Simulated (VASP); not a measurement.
A convergence study with VASP on CaF2 (fluorite): a few settings are varied, all else stays as given below, so the limit is that of these other settings.

```
CELL_PARAMETERS angstrom
      0.00000     2.73000     2.73000
      2.73000     0.00000     2.73000
      2.73000     2.73000     0.00000
ATOMIC_POSITIONS crystal
  Ca 0.00000 0.00000 0.00000
  F  0.25000 0.25000 0.25000
  F  0.75000 0.75000 0.75000
```

Calculation: PBEsol GGA, VASP's PBE PAW potentials (set 64) (plane waves; VASP). The last row used: 700 eV cut-off, 14×14×14 Γ-centred mesh, second-order Methfessel-Paxton smearing of 0.40 eV, potentials Ca_sv F.

```json
[
 {"setting": "ISMEAR = -1, SIGMA = 0.01, 4×4×4 mesh", "E (eV/atom)": "-5.9689", "pressure (GPa)": "-1.64", "irreducible k-points": "8"},
 {"setting": "ISMEAR = -1, SIGMA = 0.1, 4×4×4 mesh", "E (eV/atom)": "-5.9689", "pressure (GPa)": "-1.64", "irreducible k-points": "8"},
 {"setting": "ISMEAR = 0, SIGMA = 0.01, 4×4×4 mesh", "E (eV/atom)": "-5.9689", "pressure (GPa)": "-1.64", "irreducible k-points": "8"},
 {"setting": "ISMEAR = 0, SIGMA = 0.2, 4×4×4 mesh", "E (eV/atom)": "-5.9689", "pressure (GPa)": "-1.64", "irreducible k-points": "8"},
 {"setting": "ISMEAR = 1, SIGMA = 0.05, 4×4×4 mesh", "E (eV/atom)": "-5.9689", "pressure (GPa)": "-1.64", "irreducible k-points": "8"},
 {"setting": "ISMEAR = 1, SIGMA = 0.2, 4×4×4 mesh", "E (eV/atom)": "-5.9692", "pressure (GPa)": "-1.67", "irreducible k-points": "8"},
 {"setting": "ISMEAR = 2, SIGMA = 0.05, 4×4×4 mesh", "E (eV/atom)": "-5.9689", "pressure (GPa)": "-1.64", "irreducible k-points": "8"},
 {"setting": "ISMEAR = 2, SIGMA = 0.2, 4×4×4 mesh", "E (eV/atom)": "-5.9689", "pressure (GPa)": "-1.64", "irreducible k-points": "8"},
 {"setting": "ISMEAR = -1, SIGMA = 0.01, 8×8×8 mesh", "E (eV/atom)": "-5.9689", "pressure (GPa)": "-1.65", "irreducible k-points": "29"},
 {"setting": "ISMEAR = -1, SIGMA = 0.2, 8×8×8 mesh", "E (eV/atom)": "-5.9689", "pressure (GPa)": "-1.65", "irreducible k-points": "29"},
 {"setting": "ISMEAR = 0, SIGMA = 0.01, 8×8×8 mesh", "E (eV/atom)": "-5.9689", "pressure (GPa)": "-1.65", "irreducible k-points": "29"},
 {"setting": "ISMEAR = 0, SIGMA = 0.4, 8×8×8 mesh", "E (eV/atom)": "-5.9689", "pressure (GPa)": "-1.65", "irreducible k-points": "29"},
 {"setting": "ISMEAR = 1, SIGMA = 0.05, 8×8×8 mesh", "E (eV/atom)": "-5.9688", "pressure (GPa)": "-1.65", "irreducible k-points": "29"},
 {"setting": "ISMEAR = 1, SIGMA = 0.4, 8×8×8 mesh", "E (eV/atom)": "-5.9656", "pressure (GPa)": "-1.76", "irreducible k-points": "29"},
 {"setting": "ISMEAR = 2, SIGMA = 0.05, 8×8×8 mesh", "E (eV/atom)": "-5.9689", "pressure (GPa)": "-1.65", "irreducible k-points": "29"},
 {"setting": "ISMEAR = 2, SIGMA = 0.4, 8×8×8 mesh", "E (eV/atom)": "…", "pressure (GPa)": "-1.74", "irreducible k-points": "29"},
 {"setting": "ISMEAR = -1, SIGMA = 0.05, 14×14×14 mesh", "E (eV/atom)": "-5.9689", "pressure (GPa)": "-1.65", "irreducible k-points": "104"},
 {"setting": "ISMEAR = -1, SIGMA = 0.2, 14×14×14 mesh", "E (eV/atom)": "-5.9689", "pressure (GPa)": "-1.65", "irreducible k-points": "104"},
 {"setting": "ISMEAR = 0, SIGMA = 0.1, 14×14×14 mesh", "E (eV/atom)": "-5.9689", "pressure (GPa)": "-1.65", "irreducible k-points": "104"},
 {"setting": "ISMEAR = 0, SIGMA = 0.4, 14×14×14 mesh", "E (eV/atom)": "-5.9689", "pressure (GPa)": "-1.65", "irreducible k-points": "104"},
 {"setting": "ISMEAR = 1, SIGMA = 0.1, 14×14×14 mesh", "E (eV/atom)": "-5.9688", "pressure (GPa)": "-1.65", "irreducible k-points": "104"},
 {"setting": "ISMEAR = 1, SIGMA = 0.4, 14×14×14 mesh", "E (eV/atom)": "-5.9656", "pressure (GPa)": "-1.76", "irreducible k-points": "104"},
 {"setting": "ISMEAR = 2, SIGMA = 0.1, 14×14×14 mesh", "E (eV/atom)": "-5.9688", "pressure (GPa)": "-1.65", "irreducible k-points": "104"},
 {"setting": "ISMEAR = 2, SIGMA = 0.4, 14×14×14 mesh", "E (eV/atom)": "-5.9667", "pressure (GPa)": "-1.74", "irreducible k-points": "104"}
]
```

CaF2 is a wide-gap insulator, so shifts of energy and pressure with the smearing are artefacts of the smearing.

Complete the blank.

- ISMEAR = 2, SIGMA = 0.4, 8×8×8 mesh, E (eV/atom): -5.9668

Left out are rungs that failed or repeat a setting and relaxations that didn't move; long series are thinned to 24 rows.

The compound is CaF2 in the fluorite structure. The cell was not relaxed at this level.
